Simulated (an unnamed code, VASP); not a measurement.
# ScPdO2 (infinite layer prototype): VASP beside the unnamed code, part 2 of 2

One calculation is typed for both programs; each brings its own data sets. How far apart do they land? The cell is invented: As first built, before any earlier steps moved the atoms or strained the cell (in the runner's words): infinite layer prototype, lattice guessed from radii. It may not be a known or stable phase. The cell is taken from a series of runs on this material, whose earlier steps may have relaxed, scaled, displaced or heated it; both programs get it as it stands.

VASP 6.6.1 and the unnamed code.

So far: The structure; the unnamed code: relaxation of cell and atoms, PBEsol, DFT+U.

## (3) VASP: relaxation of cell and atoms, PBEsol, DFT+U

Level of this step: VASP Kohn-Sham DFT of a periodic cell, PBEsol, DFT+U (Pd d 2.4 eV), VASP PAW PBE potentials, recommended, spin-polarised from a ferromagnetic start; plane waves and PAW (Sc_sv, Pd, O); invented cell (VASP).

The same cell, functional, mesh and smearing now go to VASP, with its own data sets.

Lines of VASP's logs that name or quote its potential files are left out.

Contents of INCAR:

```
SYSTEM = ScPdO2
PREC = Accurate ; ENCUT = 600
EDIFF = 1E-6 ; ISMEAR = -1
SIGMA = 0.05 ; LREAL = .FALSE.
LASPH = .TRUE. ; NELM = 150
ALGO = Normal ; ISIF = 3
LWAVE = .FALSE. ; LCHARG = .FALSE.
ISPIN = 2 ; MAGMOM = 0 1 0 0
LORBIT = 11 ; LMAXMIX = 4
LDAU = .TRUE. ; LDAUTYPE = 2
LDAUL = -1 2 -1 ; LDAUU = 0 2.4 0
LDAUJ = 0 0 0 ; LDAUPRINT = 1
GGA = PS ; IBRION = 2
NSW = 60 ; EDIFFG = -0.01
```

Contents of POSCAR:

```
ScPdO2
1.0
    3.9200000000      0.0000000000      0.0000000000
    0.0000000000      3.9200000000      0.0000000000
    0.0000000000      0.0000000000      2.9500000000
Sc Pd O
1 1 2
Direct
    0.5000000000      0.5000000000      0.5000000000
    0.0000000000      0.0000000000      0.0000000000
    0.5000000000      0.0000000000      0.0000000000
    0.0000000000      0.5000000000      0.0000000000
```

Contents of KPOINTS:

```
regular mesh
0
G
  6 6 8
  0 0 0
```

Potentials, in the order of the species: Sc_sv, Pd and O (PBE family, release 64).

Launch:

```
> mpirun -np 1 vasp_std > vasp.out
```

Numbers of over 12 decimals in the logs are rounded to 6 here.

The program printed:

```text
[banner, memory and clock lines left out]
POSCAR found type information on POSCAR ScPdO
 POSCAR found :  3 types and       4 ions
|                                                                             |
|                                                                             |
|     You enforced a specific xc type in the INCAR file but a different       |
|     [... a line on the potential file left out ...]
|     I HOPE YOU KNOW WHAT YOU ARE DOING!                                     |
|                                                                             |

 LDA part: xc-table for (Slater+PW92), standard interpolation
 POSCAR, INCAR and KPOINTS ok, starting setup
 FFT: planning ... GRIDC
 FFT: planning ... GRID_SOFT
 FFT: planning ... GRID
 WAVECAR not read
 entering main loop
N       E                     dE             d eps       ncg     rms          rms(c)
DAV:   1     0.442452968327E+03    0.44245E+03   -0.18166E+04  4224   0.190E+03
DAV:   2     0.264747078940E+02   -0.41598E+03   -0.40466E+03  4325   0.535E+02
DAV:   3    -0.309848183745E+02   -0.57460E+02   -0.54516E+02  6674   0.182E+02
DAV:   4    -0.335086971651E+02   -0.25239E+01   -0.24730E+01  6361   0.409E+01
DAV:   5    -0.335545118537E+02   -0.45815E-01   -0.45383E-01  5002   0.411E+00    0.320E+01
DAV:   6    -0.286201563160E+02    0.49344E+01   -0.31192E+01  6759   0.504E+01    0.141E+01
DAV:   7    -0.284686610355E+02    0.15150E+00   -0.47089E+00  6620   0.216E+01    0.123E+01
DAV:   8    -0.282887743762E+02    0.17989E+00   -0.11946E+00  6587   0.125E+01    0.465E+00
DAV:   9    -0.282327001305E+02    0.56074E-01   -0.25771E-01  5197   0.539E+00    0.132E+00
DAV:  10    -0.282284093393E+02    0.42908E-02   -0.23286E-02  5938   0.124E+00    0.512E-01
DAV:  11    -0.282277593697E+02    0.64997E-03   -0.23472E-02  6371   0.160E+00    0.480E-01
DAV:  12    -0.282269049398E+02    0.85443E-03   -0.30973E-03  6299   0.588E-01    0.106E-01
DAV:  13    -0.282269049431E+02   -0.33315E-08   -0.16810E-04  6019   0.104E-01    0.453E-02
DAV:  14    -0.282269094514E+02   -0.45083E-05   -0.91440E-06  5245   0.319E-02    0.175E-02
DAV:  15    -0.282269106956E+02   -0.12441E-05   -0.12202E-06  3373   0.135E-02    0.582E-03
DAV:  16    -0.282269105693E+02    0.12626E-06   -0.51194E-07  3049   0.987E-03
   1 F= -.28226911E+02 E0= -.28221067E+02  d E =-.282269E+02  mag=    -0.1224
[...]
2 F= -.28267645E+02 E0= -.28260379E+02  d E =-.407343E-01  mag=    -0.0053
[...]
3 F= -.28276234E+02 E0= -.28269087E+02  d E =-.493231E-01  mag=     0.0011
[...]
4 F= -.28285778E+02 E0= -.28278403E+02  d E =-.954435E-02  mag=     0.0017
       N       E                     dE             d eps       ncg     rms          rms(c)
DAV:   1    -0.282992198115E+02   -0.13442E-01   -0.31520E-01  5087   0.648E+00    0.826E-01
DAV:   2    -0.282980709438E+02    0.11489E-02   -0.65387E-02  6071   0.252E+00    0.111E+00
DAV:   3    -0.282874164971E+02    0.10654E-01   -0.21702E-02  6634   0.206E+00    0.216E-01
DAV:   4    -0.282865865056E+02    0.82999E-03   -0.32179E-03  5213   0.505E-01    0.752E-02
DAV:   5    -0.282865672674E+02    0.19238E-04   -0.21502E-04  6351   0.143E-01    0.411E-02
DAV:   6    -0.282865628900E+02    0.43774E-05   -0.16639E-05  4960   0.434E-02    0.244E-02
DAV:   7    -0.282865640518E+02   -0.11618E-05   -0.25923E-05  5568   0.369E-02    0.141E-02
DAV:   8    -0.282865644821E+02   -0.43026E-06   -0.98866E-06  5374   0.253E-02
   5 F= -.28286564E+02 E0= -.28279253E+02  d E =-.103308E-01  mag=     0.0071
[... lines that VASP prints between these steps are left out, but for these:]
 reached required accuracy - stopping structural energy minimisation
```

Hardware: 1 MPI rank of an x86-64 processor (model not recorded), shared host.

OUTCAR, selected parts (step 3):

```text
 ion  position               nearest neighbor table
   1  0.500  0.500  0.500-   3 2.45   4 2.45   3 2.45   4 2.45   3 2.45   3 2.45   4 2.45   4 2.45
                             2 3.14   2 3.14   2 3.14   2 3.14   2 3.14   2 3.14   2 3.14   2 3.14
   2  0.000  0.000  0.000-   3 1.96   4 1.96   4 1.96   3 1.96   1 3.14   1 3.14   1 3.14   1 3.14
                             1 3.14   1 3.14   1 3.14   1 3.14
   3  0.500  0.000  0.000-   2 1.96   2 1.96   1 2.45   1 2.45   1 2.45   1 2.45
   4  0.000  0.500  0.000-   2 1.96   2 1.96   1 2.45   1 2.45   1 2.45   1 2.45

The overall configuration has the point symmetry D_4h.

----------------------------------------------------------------------------------------

  volume of cell :      45.3309

  direct lattice vectors                    reciprocal lattice vectors
     3.920000000  0.000000000  0.000000000     0.255102041  0.000000000  0.000000000
     0.000000000  3.920000000  0.000000000     0.000000000  0.255102041  0.000000000
     0.000000000  0.000000000  2.950000000     0.000000000  0.000000000  0.338983051

 Following reciprocal coordinates:
            Coordinates               Weight
  0.000000  0.000000  0.000000      1.000000
  0.166667  0.000000  0.000000      4.000000
  0.333333  0.000000  0.000000      4.000000
  0.500000  0.000000  0.000000      2.000000
[...]
7      -0.0403      1.00000
      8       0.5683      1.00000
      9       1.4456      1.00000
     10       2.6300      1.00000
     11       2.9369      1.00000
     12       3.1701      1.00000
     13       3.6389      1.00000
     14       5.4787      1.00000
     15       5.5214      1.00000
     16       6.4557      1.00000
     17       8.0856      0.21092
     18       8.8023      0.00000
     19       9.6397      0.00000
     20      10.0062      0.00000
     21      10.5850      0.00000

 k-point    17 :       0.5000    0.1667    0.1250
  band No.  band energies     occupation
      1     -42.5033      1.00000
      2     -21.2992      1.00000
      3     -21.2390      1.00000
      4     -20.8953      1.00000
      5     -11.6565      1.00000
      6     -11.4112      1.00000
      7      -0.5543      1.00000
      8       0.3063      1.00000
      9       1.3978      1.00000
     10       2.4979      1.00000
     11       2.8797      1.00000
     12       3.0210      1.00000
     13       3.5962      1.00000
     14       5.5001      1.00000
     15       5.8928      1.00000
     16       6.8156      1.00000
     17       8.2298      0.01471
     18       8.9801      0.00000
     19       9.6432      0.00000
     20      10.0156      0.00000
     21      10.9016      0.00000

 k-point    18 :       0.3333    0.3333    0.1250
  band No.  band energies     occupation
      1     -42.5028      1.00000
      2     -21.2778      1.00000
      3     -21.2750      1.00000
      4     -20.8935      1.00000
      5     -11.5474      1.00000
      6     -11.3374      1.00000
      7      -0.3130      1.00000
      8       0.0219      1.00000
      9       0.0662      1.00000
     10       2.5818      1.00000
     11       2.6768      1.00000
     12       3.4083      1.00000
     13       3.6283      1.00000
     14       5.6375      1.00000
     15       6.3390      1.00000
     16       6.4824      1.00000
     17       8.4208      0.00033
     18       9.8016      0.00000
     19      10.1419      0.00000
     20      10.3973      0.00000
     21      10.6211      0.00000

 k-point    19 :       0.5000    0.3333    0.1250
  band No.  band energies     occupation
      1     -42.5023      1.00000
      2     -21.2944      1.00000
      3     -21.2745      1.00000
      4     -20.8917      1.00000
      5     -11.3882      1.00000
      6     -11.2993      1.00000
      7      -0.6245      1.00000
      8      -0.4862      1.00000
      9      -0.0003      1.00000
     10       2.4506      1.00000
     11       2.6175      1.00000
     12       3.3770      1.00000
     13       3.6884      1.00000
     14       5.8732      1.00000
     15       6.3812      1.00000
     16       6.7781      1.00000
     17       8.5856      0.00001
     18       9.8888      0.00000
     19      10.3167      0.00000
     20      10.6800      0.00000
     21      10.9859      0.00000

 [... further k-points ...]

------------------------ aborting loop because EDIFF is reached ----------------------------------------

  FORCE on cell =-STRESS in cart. coord.  units (eV):
  Direction    XX          YY          ZZ          XY          YZ          ZX
  --------------------------------------------------------------------------------------
  augment   112.51437   112.51437   120.71580     0.00000    -0.00000    -0.00000
  -------------------------------------------------------------------------------------
  Total       -0.0137943     -0.0137943      0.0170228      0.0000000      0.0000000      0.0000000
  in kB       -0.4923225     -0.4923225      0.6075476      0.0000000      0.0000000      0.0000000
  external PRESSURE =      -0.1256991 kB  Pullay stress =       0.0000000 kB

 VOLUME and BASIS-vectors are now :
 -----------------------------------------------------------------------------
  energy-cutoff  :      600.00
  volume of cell :       44.89
      direct lattice vectors                 reciprocal lattice vectors
     3.967158493  0.000000000  0.000000000     0.252069586  0.000000000 -0.000000000
     0.000000000  3.967158493  0.000000000     0.000000000  0.252069586 -0.000000000
     0.000000000  0.000000000  2.852341951    -0.000000000 -0.000000000  0.350589101

 POSITION                                       TOTAL-FORCE (eV/Angst)
 -----------------------------------------------------------------------------------
      1.98358      1.98358      1.42617         0.000000      0.000000      0.000000
      0.00000      0.00000      0.00000         0.000000      0.000000      0.000000
      1.98358      0.00000      0.00000         0.000000      0.000000      0.000000
      0.00000      1.98358      0.00000        -0.000000     -0.000000      0.000000
 -----------------------------------------------------------------------------------
    total drift:                                0.000000      0.000000     -0.000000

  FREE ENERGIE OF THE ION-ELECTRON SYSTEM (eV)
  ---------------------------------------------------
  free  energy   TOTEN  =       -28.2865644821 eV

  energy  without entropy=      -28.2719420787  energy(sigma->0) =      -28.27925328

 reached required accuracy - stopping structural energy minimisation

 total charge
# of ion       s       p       d       tot
------------------------------------------
    1        2.142   6.107   1.004   9.253
    2        0.486   0.655   8.880  10.021
    3        1.549   3.419   0.000   4.968
    4        1.549   3.419   0.000   4.968
--------------------------------------------------
tot          5.726  13.601   9.884  29.210

 magnetization (x)
# of ion       s       p       d       tot
------------------------------------------
    1       -0.000  -0.000  -0.000  -0.000
    2        0.000   0.000   0.006   0.006
    3        0.000   0.001   0.000   0.001
    4        0.000   0.001   0.000   0.001
--------------------------------------------------
tot          0.000   0.001   0.005   0.007

[... 5 further parts left out ...]
```

CONTCAR:

```
ScPdO2
   1.00000000000000
     3.9671584929814583    0.0000000000000000    0.0000000000000000
     0.0000000000000000    3.9671584929814583    0.0000000000000000
     0.0000000000000000    0.0000000000000000    2.8523419506609584
  Sc              Pd              O
     1     1     2
Direct
     0.5000000000000000    0.5000000000000000    0.5000000000000000
     0.0000000000000000    0.0000000000000000    0.0000000000000000
     0.5000000000000000    0.0000000000000000    0.0000000000000000
     0.0000000000000000    0.5000000000000000    0.0000000000000000
```

## (4) Comparison

Known differences besides the potentials themselves: U acts on the PAW sphere in VASP and on atomic orbitals in the unnamed code, so only states and trends compare; the data sets hold 41 valence electrons in the unnamed code (on its default PAW (the set named soft_2) files) and 33 in VASP; the cutoff is 420 eV in the unnamed code and 600 eV in VASP; the unnamed code makes its cores anew for this functional, VASP keeps those of its PBE data sets; site moments are counted in spheres of each program's own size. Total energies have different zeros and are not compared.

Compared:

| quantity | unnamed code | VASP | difference |
| --- | --- | --- | --- |
| volume (Å³) | 45.67 | 44.89 | +1.73 % |
| edge a after relaxation, in the typed setting (Å) | 3.997 | 3.967 | +0.75 % |
| edge c after relaxation, in the typed setting (Å) | 2.859 | 2.852 | +0.22 % |
| total moment (μB) | 0.11 | 0.01 | +0.10 |
| moment on Pd2 (μB) | 0.07 | 0.01 | +0.07 |

## (5) Outcome

```yaml
difference_in_total_moment_relaxation_of_cell_and_atoms_pbesol_dft_u: 0.099 μB
difference_in_volume_relaxation_of_cell_and_atoms_pbesol_dft_u: 1.7 %
difference_in_volume_relaxation_of_cell_and_atoms_pbesol_dft_u: +1.7 %
```

**Reading.** The difference in volume is 1.7 % (relaxation of cell and atoms, PBEsol, DFT+U). The data sets hold unlike numbers of valence electrons (41 in the unnamed code and 33 in VASP), so part of the differences may come from the potentials. By the marks of this series, far apart in the relaxation of cell and atoms, PBEsol, DFT+U pair: the difference in volume, 1.7 %. Among the rows given in per cent, the largest difference of the relaxation of cell and atoms, PBEsol, DFT+U pair is in volume, +1.7 %. What causes the difference of the relaxation of cell and atoms, PBEsol, DFT+U pair stays open here. How closely two codes agree says nothing of how well the functional describes the real material.

[Lines on the potential files, build, host, timing and source positions are cut from VASP's logs without a mark.]

[Logs are printed without paths, hosts, clocks, repeated set-up lines and the standing remarks that a program may print on its own settings, such as how far it seeks lower states.]

[Hosts, paths, dates, database ids (printed as entryN), source tags and the programs' standing remarks are cut or masked in the printed files.]

[VASP runs that did not converge can be left out without a line of their own.]
